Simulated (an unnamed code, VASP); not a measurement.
## KAlAs3: VASP beside the unnamed code

The input INCAR:

```
PREC     = Accurate       # precision mode
ENCUT    = 600            # plane-wave cutoff, eV
EDIFF    = 1E-6           # SCF threshold, eV
ISMEAR   = 0              # smearing method
SIGMA    = 0.1            # smearing width, eV
LREAL    = F              # projectors in reciprocal space
LASPH    = T              # aspherical terms in the spheres
NELM     = 100            # most SCF steps
ALGO     = Normal         # electronic algorithm
ISIF     = 3              # what is computed and relaxed
LWAVE    = F              # write WAVECAR
LCHARG   = F              # write CHGCAR
GGA      = PE             # functional
IBRION   = 2              # ionic algorithm
NSW      = 90             # ionic steps
EDIFFG   = -0.04          # ionic threshold
```

File KPOINTS:

```
Automatic mesh
0
Gamma
  4 4 4
```

Contents of POSCAR:

```
KAlAs3
1.0
    4.7642051674      0.0000000000      0.0000000000
    0.0000000000      4.7642051674      0.0000000000
    0.0000000000      0.0000000000      4.7642051674
K Al As
1 1 3
Direct
    0.0000000000      0.0000000000      0.0000000000
    0.5000000000      0.5000000000      0.5000000000
    0.0000000000      0.5000000000      0.5000000000
    0.5000000000      0.0000000000      0.5000000000
    0.5000000000      0.5000000000      0.0000000000
```

Input for the unnamed code:

```yaml
crystal:
  lattice:
    - [4.7642051674, 0.0, 0.0]
    - [0.0, 4.7642051674, 0.0]
    - [0.0, 0.0, 4.7642051674]
  atoms:
    - { symbol: K, position: [0.0, 0.0, 0.0] }
    - { symbol: Al, position: [0.5, 0.5, 0.5] }
    - { symbol: As, position: [0.0, 0.5, 0.5] }
    - { symbol: As, position: [0.5, 0.0, 0.5] }
    - { symbol: As, position: [0.5, 0.5, 0.0] }
basis:
  ecutwfc: 420
kpoints:
  mp_grid: { grid: [4, 4, 4] }
hamiltonian:
  xc: pbe
scf:
  occupations: { method: gaussian, width: 0.1 }
  lower_state_search: "off"
output:
  forces: true
  stress: true
  eigenvalues: true
relax:
  adjacent_minimum: "off"
  f_tol: 0.04
  max_steps: 70
  cell: { stress_tol: 0.4 }
```

Alike in both runs: task relaxation of cell and atoms; functional PBE; k mesh 4 × 4 × 4; occupations gaussian, width 0.1 eV; no spin polarisation.

|  | VASP | unnamed code |
| --- | --- | --- |
| version | VASP 6.6.1 | unnamed code |
| potentials or method | VASP PAW PBE potentials, release 64 (K_sv, Al, As) | scalar-relativistic, plane waves, PAW |
| plane-wave cutoff (eV) | 600 | 420 |
| valence electrons in the cell | 27 | 57 |

|  | VASP | unnamed code | unnamed code less VASP |
| --- | --- | --- | --- |
| gap on the k mesh at the Fermi level, each at its own relaxed structure (eV) | none | none | - |
| relaxed volume (Å³/atom) | 25.11 | 25.06 | -0.042 |
| relaxed cell length with the largest relative difference (Å) | 5.007 | 5.004 | -0.0028 |
| energy change over the relaxation (meV/atom) | -87 | -84 | +2.9 |

A gap of «none» marks a metal or a gap that the smearing closes. The two sets of potentials don't hold the same shells in valence.

Caveats: the volume moved by over 15 % (VASP).

Cost of the runs:

|  | VASP | unnamed code |
| --- | --- | --- |
| wall time | not given | 15 s |
| run on | 1 core | 1 thread |
| processor | Intel Xeon Platinum 8488C (Sapphire Rapids) | virtual AMD Turin (Zen 5) |
| launch command | `mpirun -np 1 vasp_std > vasp.out` | `dft run input.yaml --threads 1 --pin off --max-ram 2560MiB --backend cpu --events-out ev --progress --plain --runs-dir out` |

Each run was timed once on a shared host, so it is rough. The unnamed code's time covers its whole relaxation, of 6 steps. The unnamed code was a development build. These times show the scale of the cost.
